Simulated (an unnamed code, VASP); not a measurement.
# MoS2 in two plane-wave programs, part 2 of 2

Wanted: the spread between two codes on one cell, functional and k mesh. Of the first pair: The structure shown is the start of the unnamed-code relaxation below; VASP solves that cell, so the two are compared at the walk's first step.

VASP 6.6.1 and the unnamed code.

So far: Starting point; the unnamed code: relaxation, r2SCAN with D3(BJ); VASP: single point, r2SCAN with D3(BJ), start cell, pair 1.

## (3) VASP: single point, r2SCAN with D3(BJ), start cell, pair 1 (continued)

Level of this step: r2SCAN with D3(BJ), no spin polarisation; plane waves and PAW (S, Mo_sv) (VASP).

Numbers of over 12 decimals in the logs are rounded to 6 here.

OUTCAR, selected parts (step 3):

```text
ion  position               nearest neighbor table
   1  0.333  0.667  0.000-   5 2.40   5 2.40   5 2.40
   2  0.333  0.667  0.253-   5 2.40   5 2.40   5 2.40
   3  0.000  0.000  0.500-   6 2.40   6 2.40   6 2.40
   4  0.000  0.000  0.753-   6 2.40   6 2.40   6 2.40
   5  0.000  0.000  0.126-   2 2.40   1 2.40   2 2.40   2 2.40   1 2.40   1 2.40
   6  0.333  0.667  0.626-   4 2.40   3 2.40   4 2.40   4 2.40   3 2.40   3 2.40

  LATTYP: Found a hexagonal cell.
 ALAT       =     3.1700000000
 C/A-ratio  =     3.8958990536

 Subroutine GETGRP returns: Found 24 space group operations
 (whereof  6 operations were pure point group operations)

The static configuration has the point symmetry C_3v.
 The point group associated with its full space group is D_6h.

 Found     20 irreducible k-points:

   k-points           NKPTS =     20   k-points in BZ     NKDIM =     20   number of bands    NBANDS=     32

   dimension x,y,z NGX =    24 NGY =   24 NGZ =   84
   dimension x,y,z NGXF=    48 NGYF=   48 NGZF=  168

   ENCUT  =  440.0 eV  32.34 Ry    5.69 a.u.   5.42  5.42 21.12*2*pi/ulx,y,z

   NELECT =      52.0000    total number of electrons

 k-points in reciprocal lattice and weights: Automatic mesh
   0.00000000  0.00000000  0.00000000       0.008
   0.12500000  0.00000000  0.00000000       0.047
   0.25000000  0.00000000  0.00000000       0.047
   0.37500000  0.00000000  0.00000000       0.047
   0.50000000  0.00000000  0.00000000       0.023
   0.12500000  0.12500000  0.00000000       0.047
   0.25000000  0.12500000  0.00000000       0.094
   0.37500000  0.12500000  0.00000000       0.094
   0.25000000  0.25000000  0.00000000       0.047
[...]
0.25000000  0.25000000  0.50000000       0.047
   0.37500000  0.25000000  0.50000000       0.047

 average (electrostatic) potential at core
       1 -87.5253       2 -87.5253       3 -87.5253       4 -87.5253       5 -80.0978
       6 -80.0978

 E-fermi :   7.9091

 k-point     1 :       0.0000    0.0000    0.0000
  band No.  band energies     occupation
    ...
     22       5.0597      2.00000
     23       5.0597      2.00000
     24       6.0285      2.00000
     25       6.2029      2.00000
     26       7.3544      2.00000
     27       9.5956      0.00000
     28       9.5956      0.00000
     29       9.6230      0.00000
     30       9.6230      0.00000
     31       9.7580      0.00000
    ...

 k-point     2 :       0.1250    0.0000    0.0000
  band No.  band energies     occupation
    ...
     22       4.7072      2.00000
     23       5.1947      2.00000
     24       6.1868      2.00000
     25       6.1943      2.00000
     26       6.8914      2.00000
     27       9.2790      0.00000
     28       9.4181      0.00000
     29       9.4867      0.00000
     30       9.5606      0.00000
     31       9.5932      0.00000
    ...

 k-point     3 :       0.2500    0.0000    0.0000
  band No.  band energies     occupation
    ...
     22       4.7727      2.00000
     23       4.9291      2.00000
     24       5.6257      2.00000
     25       5.8255      2.00000
     26       5.9448      2.00000
     27       8.7015      0.00000
     28       9.0623      0.00000
     29       9.2702      0.00000
     30       9.5224      0.00000
     31       9.6489      0.00000
    ...

 Edisp (eV)   -1.20039

  Total      -0.38667    -0.38667    -0.86104     0.00000     0.00000     0.00000
  in kB      -5.76415    -5.76415   -12.83572     0.00000     0.00000     0.00000
  external pressure =       -8.12 kB  Pullay stress =        0.00 kB

  energy-cutoff  :      440.00
  volume of cell :      107.48
      direct lattice vectors                 reciprocal lattice vectors
     3.170000000  0.000000000  0.000000000     0.315457413  0.182129391  0.000000000
    -1.585000000  2.745301000  0.000000000     0.000000000  0.364258783  0.000000000
     0.000000000  0.000000000 12.350000000     0.000000000  0.000000000  0.080971660

 POSITION                                       TOTAL-FORCE (eV/Angst)
 -----------------------------------------------------------------------------------
     -0.00000      1.83020      0.00000        -0.000000      0.000000      0.127680
     -0.00000      1.83020      3.12000        -0.000000      0.000000     -0.127680
      0.00000      0.00000      6.17500         0.000000     -0.000000      0.127680
      0.00000      0.00000      9.29500        -0.000000     -0.000000     -0.127680
      0.00000      0.00000      1.56000        -0.000000     -0.000000     -0.000000
     -0.00000      1.83020      7.73500         0.000000      0.000000     -0.000000
 -----------------------------------------------------------------------------------
    total drift:                                0.000000      0.001848     -0.000018

  FREE ENERGIE OF THE ION-ELECTRON SYSTEM (eV)
  ---------------------------------------------------
  free  energy   TOTEN  =       -91.2480039800 eV

  energy  without entropy=      -91.2480039800  energy(sigma->0) =      -91.24800398

 total charge
# of ion       s       p       d       tot
------------------------------------------
    1        1.356   2.366   0.000   3.722
    2        1.356   2.366   0.000   3.722
    3        1.356   2.366   0.000   3.722
    4        1.356   2.366   0.000   3.722
    5        2.284   6.222   3.911  12.418
    6        2.284   6.222   3.911  12.418
--------------------------------------------------
tot          9.994  21.910   7.822  39.725

[... 3 further parts left out ...]
```

The run ends at a pressure of -0.81 GPa, with forces up to 0.13 eV/Å.

## (4) Side by side

Known differences besides the potentials themselves: VASP keeps PBE cores, the unnamed code makes them for the functional; fixed occupations in the unnamed code, narrow Gaussian smearing in VASP; the cutoff is 500 eV in the unnamed code and 440 eV in VASP. Total energies have different zeros and are not compared.

Forces (eV/Å; atoms numbered as in POSCAR):

| atom | unnamed code x, y, z | VASP x, y, z |
| --- | --- | --- |
| S1 | 0.000, 0.000, 0.133 | 0.000, 0.000, 0.128 |
| S2 | 0.000, 0.000, -0.133 | 0.000, 0.000, -0.128 |
| S3 | 0.000, 0.000, 0.133 | 0.000, 0.000, 0.128 |
| S4 | 0.000, 0.000, -0.133 | 0.000, 0.000, -0.128 |
| Mo5 | 0.000, 0.000, 0.000 | 0.000, 0.000, 0.000 |
| Mo6 | 0.000, 0.000, 0.000 | 0.000, 0.000, 0.000 |

The forces differ by 2.3 meV/Å r.m.s., which is 3.9 % of the r.m.s. force of 0.060 eV/Å (both taken over all components). VASP's last cycles still show a density residual of 3e-03, so its state may not be settled.

## (5) the unnamed code: relaxation, r2SCAN with D3(BJ)

This run makes the geometry at which the two programs are then compared. The cell compared in this pair holds 107.37 Å³, against 107.48 Å³ for the pair before.

The structure compared here is the end of the unnamed-code relaxation.

This is the run of step 2 again, met here at its other cell.

## (6) VASP: single point, r2SCAN with D3(BJ), cell relaxed in part, pair 2

The same cell, functional and mesh now go to VASP, with its own data sets.

INCAR

```
SYSTEM = MoS2
PREC = Accurate
ENCUT = 550
EDIFF = 1E-06
NELM = 120
ISMEAR = 0
SIGMA = 0.01
LREAL = .FALSE.
ALGO = Normal
METAGGA = R2SCAN
IVDW = 12
VDW_S6 = 1
VDW_S8 = 0.78981345
VDW_A1 = 0.49484001
VDW_A2 = 5.73083694
LASPH = .TRUE.
NBANDS = 32
LORBIT = 11
LWAVE = .FALSE.
LCHARG = .FALSE.
ISIF = 2
GGA_COMPAT = .FALSE.
EFERMI = MIDGAP
LMIXTAU = .TRUE.
KPAR = 2
```

POSCAR

```
MoS2
1.0
    3.1700000000      0.0000000000      0.0000000000
   -1.5850000000      2.7453005300      0.0000000000
    0.0000000000      0.0000000000     12.3372382853
S Mo
4 2
Direct
    0.3333333333      0.6666666667      0.0004049767
    0.3333333333      0.6666666667      0.2522266022
    0.0000000000      0.0000000000      0.5004049767
    0.0000000000      0.0000000000      0.7522266022
    0.0000000000      0.0000000000      0.1263157895
    0.3333333333      0.6666666667      0.6263157895
```

KPOINTS

```
Automatic mesh
0
Gamma
8 8 2
0 0 0
```

The projector-augmented-wave data sets are S and Mo_sv (PBE family, release 64).

Run with:

```
mpirun -np 2 vasp_std
```

Log:

```text
[banner, memory and clock lines left out]
running    2 mpi-ranks, on    1 nodes
[...]
[... a notice as in an earlier step ...]

 LDA part: xc-table for (None), standard interpolation
 POSCAR, INCAR and KPOINTS ok, starting setup
[...]
entering main loop
       N       E                     dE             d eps       ncg     rms          rms(c)
DAV:   1     0.412959630466E+03    0.41296E+03   -0.31046E+04  1416   0.165E+03
DAV:   2    -0.836029611295E+02   -0.49656E+03   -0.48320E+03  1552   0.408E+02
DAV:   3    -0.108797063238E+03   -0.25194E+02   -0.24971E+02  1640   0.824E+01
DAV:   4    -0.109339564618E+03   -0.54250E+00   -0.54050E+00  1608   0.122E+01
[...]
DAV:  26    -0.900489164712E+02   -0.10775E-04   -0.10245E-05  1216   0.241E-02    0.372E-02
DAV:  27    -0.900489149283E+02    0.15429E-05   -0.26082E-06  1192   0.103E-02    0.325E-02
DAV:  28    -0.900489146735E+02    0.25481E-06   -0.19199E-06   872   0.807E-03
   1 F= -.91250471E+02 E0= -.91250471E+02  d E =0.000000E+00
```

OUTCAR, selected parts (step 6):

```text
 Edisp (eV)   -1.20156

  Total      -0.03731    -0.03731     0.00753     0.00000     0.00000     0.00000
  in kB      -0.55682    -0.55682     0.11242     0.00000     0.00000     0.00000
  external pressure =       -0.33 kB  Pullay stress =        0.00 kB

 POSITION                                       TOTAL-FORCE (eV/Angst)
 -----------------------------------------------------------------------------------
     -0.00000      1.83020      0.00500        -0.000000      0.000000     -0.004385
     -0.00000      1.83020      3.11178        -0.000000      0.000000      0.004385
      0.00000      0.00000      6.17362         0.000000     -0.000000     -0.004385
      0.00000      0.00000      9.28040         0.000000     -0.000000      0.004385
      0.00000      0.00000      1.55839        -0.000000      0.000000      0.000000
     -0.00000      1.83020      7.72701         0.000000      0.000000      0.000000
 -----------------------------------------------------------------------------------
    total drift:                                0.000000     -0.000000     -0.000062

  FREE ENERGIE OF THE ION-ELECTRON SYSTEM (eV)
  ---------------------------------------------------
  free  energy   TOTEN  =       -91.2504706124 eV

  energy  without entropy=      -91.2504706124  energy(sigma->0) =      -91.25047061

[... 1 part as in an earlier step ...]

[... 2 further parts left out ...]
[key lines of the parts left out:]
E-fermi :   7.9429
```

The run ends at a pressure of -0.03 GPa, with forces up to 0.0044 eV/Å.

## (7) Side by side

What differs besides the data sets and the points named for the pairs above, as far as they apply: the cutoff is 500 eV in the unnamed code and 550 eV in VASP; the unnamed code's pressure holds a Pulay correction, VASP's none. Total energies have different zeros and are not compared.

Both answers:

| quantity | unnamed code | VASP | difference |
| --- | --- | --- | --- |
| pressure (GPa) | -0.06 | -0.03 | -0.02 |
| gap on the k mesh (eV) | 1.094 | 1.107 | -0.013 |

The largest component of a force difference here is 4 meV/Å. A gap on the mesh is an upper bound, since the band edges may lie between its points. VASP's last cycles still show a density residual of 3e-03, so its state may not be settled.

## (8) What came out

| Property | Result |
| --- | --- |
| r.m.s. force difference (single point, r2SCAN with D3(BJ), start cell, pair 1) | 2.3 meV/Å |
| difference in gap on the k mesh (single point, r2SCAN with D3(BJ), cell relaxed in part, pair 2) | -0.013 eV |

The r.m.s. force difference is 2.3 meV/Å (single point, r2SCAN with D3(BJ), start cell, pair 1), within the 12 meV/Å picked in this series as the mark of a large difference. Such differences can come from data sets, numerical settings and the points named under the comparisons, not from the functional's error against experiment.

[Lines on the potential files, build, host, timing and source positions are cut from VASP's logs without a mark.]

[Logs are printed without paths, hosts, clocks, repeated set-up lines and the standing remarks that a program may print on its own settings, such as how far it seeks lower states.]

[Hosts, paths, dates, database ids (printed as entryN), source tags and the programs' standing remarks are cut or masked in the printed files.]

[VASP runs that did not converge can be left out without a line of their own.]
